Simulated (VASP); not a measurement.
Input for VASP

### INCAR
```
! general
SYSTEM   =  ZnS
PREC     =  Accurate
ENCUT    =  480   ! plane-wave cut-off (eV)
LREAL    =  .FALSE.   ! projection in real space or not
LASPH    =  .TRUE.   ! aspherical one-centre terms

! electronic loop
EDIFF    =  1E-7   ! SCF stop (eV)
NELM     =  100   ! most electronic steps
ALGO     =  Normal
LMAXMIX  =  4   ! l cut-off of mixed one-centre charges

! smearing
ISMEAR   =  0
SIGMA    =  0.05

! functional
GGA      =  PE

! ions
ISIF     =  2   ! forces and stress, cell fixed

! output
LWAVE    =  .FALSE.
LCHARG   =  .FALSE.
```

POSCAR:
```
ZnS
1
    0.0000000000     2.7341275013     2.7205248769
    2.7341275013     0.0000000000     2.7205248769
    2.7341275013     2.7341275013     0.0000000000
Zn S
1 1
Direct
  0.0000000000   0.0000000000   0.0000000000
  0.2500000000   0.2500000000   0.2500000000
```

File KPOINTS:
```
Automatic mesh
0
G
8 8 8
```

POTCAR, in this order: Zn S (PBE.64 set). Program: vasp_std.

Q: Translate this PBE calculation to the unnamed code.

A: One equivalent input (not run):
Unnamed-code input:
```yaml
crystal:
  lattice:
    - [0.0000000, 2.7341275, 2.7205249]
    - [2.7341275, 0.0000000, 2.7205249]
    - [2.7341275, 2.7341275, 0.0000000]
  atoms:
    - { symbol: Zn, position: [0.0000000, 0.0000000, 0.0000000] }
    - { symbol: S, position: [0.2500000, 0.2500000, 0.2500000] }
kpoints:
  mp_grid: { grid: [8, 8, 8] }
hamiltonian:
  xc: pbe
  pseudopotentials: { kind: paw }
scf:
  occupations: { method: gaussian, width: 0.05 }
  max_iter: 100
output: { forces: true, stress: true, eigenvalues: true }
```
Limits of the translation: each code has its own PAW files, so the cut-off isn't converted (ENCUT is set for VASP's; basis.ecutwfc is left out, and the unnamed code then takes the one that its files recommend); the unnamed code stops its SCF on the density residual and VASP on the energy change (EDIFF).

The compound is ZnS in the zinc blende structure. This cell was strained or had an atom moved on purpose.
